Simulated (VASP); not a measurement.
Method: PW91 GGA, VASP's PBE PAW potentials (set 64) (plane waves; VASP).

VASP ran on this input.

File POSCAR:
```
MgSe
1
    0.0000000000     2.7300000000     2.7300000000
    2.7300000000     0.0000000000     2.7300000000
    2.7300000000     2.7300000000     0.0000000000
Mg Se
1 1
Direct
  0.0000000000   0.0000000000   0.0000000000
  0.5000000000   0.5000000000   0.5000000000
```

File KPOINTS:
```
Automatic mesh
0
Gamma
8 8 8
0 0 0
```

### INCAR
```
# general
SYSTEM =MgSe
PREC   =Accurate
ENCUT  =520
LREAL  =.False.
LASPH  =.True.

# electronic loop
EDIFF  =1E-6
NELM   =100
ALGO   =Normal
LMAXMIX=4

# smearing
ISMEAR =0
SIGMA  =0.05

# functional
GGA    =91

# ions
IBRION =2
NSW    =60
ISIF   =3
EDIFFG =-0.01

# output
LWAVE  =.False.
LCHARG =.False.
```

POTCAR, in this order: Mg Se (PBE.64 set). Program: vasp_std.

Energy and stress use the plane-wave basis of the starting cell.

**Question.** Predict the energy per atom (σ→0), volume per atom, band gap (on the k-mesh).

**Answer.** 
- energy per atom (σ→0): -3777 meV/atom
- band gap (on the k-mesh): 1.78 eV
- volume per atom: 20.85 Å³/atom

### OSZICAR
```
...
DAV:   6    -0.755331718837E+01   -0.16189E-06   -0.28606E-07   344   0.513E-03
   2 F= -.75533172E+01 E0= -.75533172E+01  d E =-.473328E-02
       N       E                     dE             d eps       ncg     rms          rms(c)
DAV:   1    -0.755404263839E+01   -0.72561E-03   -0.11632E-02   528   0.650E-01    0.128E-01
DAV:   2    -0.755355363576E+01    0.48900E-03   -0.11895E-03   480   0.181E-01    0.425E-02
DAV:   3    -0.755348334158E+01    0.70294E-04   -0.38285E-04   528   0.101E-01    0.255E-02
DAV:   4    -0.755348270240E+01    0.63918E-06   -0.37673E-06   472   0.155E-02
   3 F= -.75534827E+01 E0= -.75534827E+01  d E =-.489879E-02
```

The compound is MgSe in the rock salt structure. This run relaxes it. Symmetry was kept, so distortions that lower it aren't found.
